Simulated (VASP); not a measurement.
# AcN (Pm-3m) in VASP: a series of runs

The runs below take AcN through single point, with PBE.

Everything below comes from runs of VASP 6.6.1. Logs are shortened: lines on timing, memory, paths and dates and some standing lists are left out, and cuts for length are marked.

**1. The crystal as given**

Symmetry: Pm-3m, No. 221, cubic system. Conventional cell: a = 3.486 Å, b = 3.486 Å, c = 3.486 Å, α = 90.00°, β = 90.00°, γ = 90.00°. Ac (site symmetry m-3m) has 8 N at 3.02 Å as nearest neighbours. N (site symmetry m-3m) has 8 Ac at 3.02 Å as nearest neighbours.

The cell comes from a database or a generator and needn't be the stable form of this composition.

**2. Single point, PBE**

File INCAR:

```
PREC     = Accurate       # precision mode
ENCUT    = 520            # plane-wave cutoff, eV
EDIFF    = 1E-6           # SCF threshold, eV
ISMEAR   = 0              # smearing method
SIGMA    = 0.05           # smearing width, eV
LREAL    = F              # projectors in reciprocal space
LASPH    = T              # aspherical terms in the spheres
NELM     = 100            # most SCF steps
ALGO     = Normal         # electronic algorithm
ISIF     = 2              # what is computed and relaxed
LWAVE    = F              # write WAVECAR
LCHARG   = F              # write CHGCAR
GGA      = PE             # functional
NBANDS   = 15             # bands
```

File KPOINTS:

```
Automatic mesh
0
Gamma
  6 6 6
```

File POSCAR:

```
AcN
1.0
    3.4859487038      0.0000000000      0.0000000000
    0.0000000000      3.4859487038      0.0000000000
    0.0000000000      0.0000000000      3.4859487038
Ac N
1 1
Direct
    0.0000000000      0.0000000000      0.0000000000
    0.5000000000      0.5000000000      0.5000000000
```

Potentials or basis: VASP PAW PBE potentials, release 64 (Ac, N).

Run with:

```console
$ cat potpaw_PBE.64/Ac/POTCAR potpaw_PBE.64/N/POTCAR > POTCAR
$ mpirun -np 1 vasp_std > vasp.out
```

OUTCAR:

```text
PREC = Accurate
   ENCUT = 520
   EDIFF = 1E-6
   ISMEAR = 0
   LREAL = F
   LASPH = T
   NELM = 100
   ISIF = 2
   GGA = PE

 ion  position               nearest neighbor table
   1  0.000  0.000  0.000-
   2  0.500  0.500  0.500-

  LATTYP: Found a simple cubic cell.
 ALAT       =     3.4859487038

  Lattice vectors:

 A1 = (   3.4859487038,   0.0000000000,   0.0000000000)
 A2 = (   0.0000000000,   3.4859487038,   0.0000000000)
 A3 = (   0.0000000000,   0.0000000000,   3.4859487038)

Analysis of symmetry for initial positions (statically):
=====================================================================
 Subroutine PRICEL returns:
 Original cell was already a primitive cell.

 Routine SETGRP: Setting up the symmetry group for a
 simple cubic supercell.

 Subroutine GETGRP returns: Found 48 space group operations
 (whereof 48 operations were pure point group operations)
 out of a pool of 48 trial point group operations.

The static configuration has the point symmetry O_h .

Analysis of symmetry for dynamics (positions and initial velocities):
=====================================================================
 Subroutine PRICEL returns:
 Original cell was already a primitive cell.

 Routine SETGRP: Setting up the symmetry group for a
 simple cubic supercell.

 Subroutine GETGRP returns: Found 48 space group operations
 (whereof 48 operations were pure point group operations)
 out of a pool of 48 trial point group operations.

The dynamic configuration has the point symmetry O_h .

 Subroutine INISYM returns: Found 48 space group operations
 (whereof 48 operations are pure point group operations),
 and found     1 'primitive' translations

----------------------------------------------------------------------------------------

                                     Primitive cell

  volume of cell :      42.3607

  direct lattice vectors                    reciprocal lattice vectors
     3.485948704  0.000000000  0.000000000     0.286865954  0.000000000  0.000000000
     0.000000000  3.485948704  0.000000000     0.000000000  0.286865954  0.000000000
     0.000000000  0.000000000  3.485948704     0.000000000  0.000000000  0.286865954

  length of vectors
     3.485948704  3.485948704  3.485948704     0.286865954  0.286865954  0.286865954

  position of ions in fractional coordinates (direct lattice)
     0.000000000  0.000000000  0.000000000
     0.500000000  0.500000000  0.500000000

  ion indices of the primitive-cell ions
   primitive index   ion index
                 1           1
                 2           2
[... 79 lines left out ...]
   NUPDOWN=      -1.0000    fix difference up-down
   EMIN   =  10.00;   EMAX   =-10.00  energy-range for DOS
   EFERMI =   0.00;   METHOD = LEGACY
   ISMEAR =     0;   SIGMA  =   0.05  broadening in eV -4-tet -1-fermi 0-gaus
   EFERMI_NEDOS =   21; number of points for ismear=-14 and -15
   IALGO  =     38    algorithm
   IMIX   =      4    mixing-type and parameters
     AMIX     =   0.40;   BMIX     =  1.00
     AMIX_MAG =   1.60;   BMIX_MAG =  1.00
  volume/ion in A,a.u.               =      21.18       142.93
  Fermi-wavevector in a.u.,A,eV,Ry     =   1.183388  2.236279 19.053697  1.400407
  Thomas-Fermi vector in A             =   2.319623
   LORBIT       =      0    0 simple, 1 ext, 2 COOP (PROOUT), +10 PAW based schemes
   GGA     = PE    functional components
   LHFCALC =     F    Hartree Fock is set to
   AEXX    =    0.0000 exact exchange contribution
   IVDW    =     0    specifies the selected vdW correction
   LEPSILON=     F    determine dielectric tensor
   LRPA    =     F    only Hartree local field effects (RPA)
 non-spin polarized calculation
 Gauss-broadening in eV      SIGMA  =   0.05
  energy-cutoff  :      520.00
  volume of cell :       42.36
 maximum number of plane-waves:      1189
 NGX is ok and might be reduce to    28
   NGX = 13   NGY = 13   NGZ = 13

 number of electron      16.0000001 magnetization

 Free energy of the ion-electron system (eV)
  ---------------------------------------------------
  ext. energy  EPLUGINS =         0.00000000
  ---------------------------------------------------
  free energy    TOTEN  =       -13.06596941 eV

  energy without entropy =      -13.06450643  energy(sigma->0) =      -13.06523792

 E-fermi :   6.7962     XC(G=0): -10.7182

 val. band max:        6.7471321948   @ k =   0.1667   0.0000   0.0000
 cond. band min:       6.8084444867   @ k =   0.1667   0.0000   0.0000
 fundamental gap:      0.0613122919
 Fermi energy:         6.7962057742

 k-point     1 :       0.0000    0.0000    0.0000
  band No.  band energies     occupation
      1     -28.2658      2.00000
      2      -7.1011      2.00000
      3      -7.1011      2.00000
      4      -7.1011      2.00000
      5      -5.1795      2.00000
      6       6.6278      2.00000
      7       6.6278      2.00000
      8       6.9405      0.00005
      9       6.9405      0.00005
     10       6.9405      0.00005
     11       8.9036      0.00000
     12      12.1298      0.00000
     13      12.1298      0.00000
     14      12.1298      0.00000
[... 329 lines left out ...]
      2      -8.4707      2.00000
      3      -8.4707      2.00000
      4      -8.4707      2.00000
      5      -4.3374      2.00000
      6       3.5795      2.00000
      7       3.5795      2.00000
      8       3.5795      2.00000
      9      12.3463      0.00000
     10      12.3463      0.00000
     11      12.3463      0.00000
     12      12.9496      0.00000
     13      13.3291      0.00000
     14      13.3291      0.00000
     15      13.3291      0.00000

------------------------ aborting loop because EDIFF is reached ----------------------------------------

  FORCE on cell =-STRESS in cart. coord.  units (eV):
  Direction    XX          YY          ZZ          XY          YZ          ZX
  --------------------------------------------------------------------------------------
  -------------------------------------------------------------------------------------
  Total       -3.2693238     -3.2693238     -3.2693238      0.0000000      0.0000000     -0.0000000
  in kB     -123.6532527   -123.6532527   -123.6532527      0.0000000      0.0000000     -0.0000000
  external PRESSURE =    -123.6532527 kB  Pullay stress =       0.0000000 kB

 VOLUME and BASIS-vectors are now :
 -----------------------------------------------------------------------------
  energy-cutoff  :      520.00
  volume of cell :       42.36
      direct lattice vectors                 reciprocal lattice vectors
     3.485948704  0.000000000  0.000000000     0.286865954  0.000000000  0.000000000
     0.000000000  3.485948704  0.000000000     0.000000000  0.286865954  0.000000000
     0.000000000  0.000000000  3.485948704     0.000000000  0.000000000  0.286865954

 POSITION                                       TOTAL-FORCE (eV/Angst)
 -----------------------------------------------------------------------------------
      0.00000      0.00000      0.00000         0.000000      0.000000      0.000000
      1.74297      1.74297      1.74297         0.000000      0.000000      0.000000
 -----------------------------------------------------------------------------------
    total drift:                                0.000000      0.000000      0.000000

  FREE ENERGIE OF THE ION-ELECTRON SYSTEM (eV)
  ---------------------------------------------------
  free  energy   TOTEN  =       -13.0659694126 eV

  energy  without entropy=      -13.0645064280  energy(sigma->0) =      -13.06523792
```

stdout:

```text
POSCAR found type information on POSCAR AcN
 POSCAR found :  2 types and       2 ions
 scaLAPACK will be used
 LDA part: xc-table for (Slater+PW92), standard interpolation
 POSCAR, INCAR and KPOINTS ok, starting setup
 FFT: planning ... GRIDC
 FFT: planning ... GRID_SOFT
 FFT: planning ... GRID
 WAVECAR not read
 entering main loop
```

Wall time 19 s (1 thread of Intel Xeon Platinum 8488C (Sapphire Rapids), shared host); peak memory 0.17 GiB.

What came out:

- Free energy: -13.0660 eV
- Pressure: -12.4 GPa
- Band gap on the k mesh: none (metal or under the smearing width)

Caveat: spin-orbit coupling is left out, which moves the levels of the heavy elements.

**3. Single point, PBE**

This run uses another cell than the first one, of 17.96 Å³/atom, 0.848 times its volume.

File INCAR:

```
ALGO     = Fast           # electronic algorithm
EDIFF    = 1E-6           # SCF threshold, eV
ENCUT    = 520            # plane-wave cutoff, eV
GGA      = PE             # functional
ISIF     = 2              # what is computed and relaxed
ISMEAR   = 0              # smearing method
LASPH    = True           # aspherical terms in the spheres
LCHARG   = False          # write CHGCAR
LREAL    = False          # projectors in reciprocal space
LWAVE    = False          # write WAVECAR
NBANDS   = 15             # bands
NELM     = 80             # most SCF steps
PREC     = Accurate       # precision mode
SIGMA    = 0.05           # smearing width, eV
```

File KPOINTS:

```
k-points
0
Gamma
  6 6 6
```

File POSCAR:

```
AcN
1.0
    3.2994000947      0.0000000000      0.0000000000
    0.0000000000      3.2994000947      0.0000000000
    0.0000000000      0.0000000000      3.2994000947
Ac N
1 1
Direct
    0.0000000000      0.0000000000      0.0000000000
    0.5000000000      0.5000000000      0.5000000000
```

Potentials or basis: VASP PAW PBE potentials, release 64 (Ac, N).

Run with:

```console
$ cat potpaw_PBE.64/Ac/POTCAR potpaw_PBE.64/N/POTCAR > POTCAR
$ mpirun -np 1 vasp_std > vasp.out
```

Run time: 27 s. Hardware: 1 thread of Intel Xeon Platinum 8488C (Sapphire Rapids), shared host; peak memory 0.16 GiB.

It converged, with:

```yaml
Free_energy: -13.3519 eV
Pressure: 0.0 GPa
Band_gap_on_the_k_mesh: none (metal or under the smearing width)
```

Levels at points of the mesh, in eV from the Fermi level:
```
           k point  band 6  band 7  band 8  band 9  band 10  band 11
(0.00, 0.00, 0.00)   -0.25   -0.25    0.26    0.26     0.26     3.88
(0.50, 0.00, 0.00)   -3.56   -0.90   -0.90    0.92     3.68     5.21
(0.50, 0.50, 0.00)   -0.80   -0.80   -0.24    1.49     2.83     5.33
(0.50, 0.50, 0.50)   -3.90   -3.90   -3.90    6.30     6.30     6.30
```

Caveat: spin-orbit coupling is left out, which moves the levels of the heavy elements.

**4. Single point, PBE**

This run uses another cell than the first one, of 19.12 Å³/atom, 0.903 times its volume.

File INCAR:

```
PREC = Accurate
ENCUT = 520
EDIFF = 1E-6
ISMEAR = 0
SIGMA = 0.05
LREAL = False
LASPH = True
NELM = 60
ALGO = Normal
ISIF = 2
LWAVE = False
LCHARG = True
GGA = PE
LELF = True
LVHAR = True
NBANDS = 15
```

File KPOINTS:

```
Automatic mesh
0
Gamma
  6 6 6
```

File POSCAR:

```
AcN
1.0
    3.3687599271      0.0000000000      0.0000000000
    0.0000000000      3.3687599271      0.0000000000
    0.0000000000      0.0000000000      3.3687599271
Ac N
1 1
Direct
    0.0000000000      0.0000000000      0.0000000000
    0.5000000000      0.5000000000      0.5000000000
```

Run with:

```console
$ cat potpaw_PBE.64/Ac/POTCAR potpaw_PBE.64/N/POTCAR > POTCAR
$ mpirun -np 1 vasp_std > vasp.out
```

Wall time 20 s (1 thread of Intel Xeon Platinum 8488C (Sapphire Rapids), shared host); peak memory 0.17 GiB.

Results (log left out):

- Free energy: -13.3081 eV
- Pressure: -5.8 GPa
- Band gap on the k mesh: none (metal or under the smearing width)

Levels at points of the mesh, in eV from the Fermi level:
| k point | band 5 | band 6 | band 7 | band 8 | band 9 | band 10 | band 11 | band 12 |
| --- | --- | --- | --- | --- | --- | --- | --- | --- |
| (0.00, 0.00, 0.00) | -12.20 | -0.21 | -0.21 | 0.21 | 0.21 | 0.21 | 3.16 | 5.62 |
| (0.50, 0.00, 0.00) | -10.36 | -3.47 | -0.80 | -0.80 | 0.86 | 3.70 | 5.04 | 5.88 |
| (0.50, 0.50, 0.00) | -11.80 | -0.81 | -0.81 | -0.15 | 1.29 | 2.58 | 5.06 | 5.06 |
| (0.50, 0.50, 0.50) | -11.25 | -3.62 | -3.62 | -3.62 | 6.01 | 6.01 | 6.01 | 6.68 |

Caveat: spin-orbit coupling is left out, which moves the levels of the heavy elements.

**5. Overview**

| cell | gap on the mesh (eV) | pressure (GPa) |
| --- | --- | --- |
| Pm-3m, 21.18 Å³/atom | none | -12.4 |
| Pm-3m, 17.96 Å³/atom | none | 0.0 |
| Pm-3m, 19.12 Å³/atom | none | -5.8 |

Alike in all rows: task single point; level PBE; potentials or basis VASP PAW PBE potentials, release 64 (Ac, N); no spin polarisation; k mesh 6 × 6 × 6; cutoff (eV) 520; smearing gaussian 0.05 eV.

Every run on the cell as given and a fine mesh finds a metal.

Caveats: spin-orbit coupling is left out, which moves the levels of the heavy elements.

Total energies depend on the potentials used, so only differences within one code and one set of settings carry meaning.
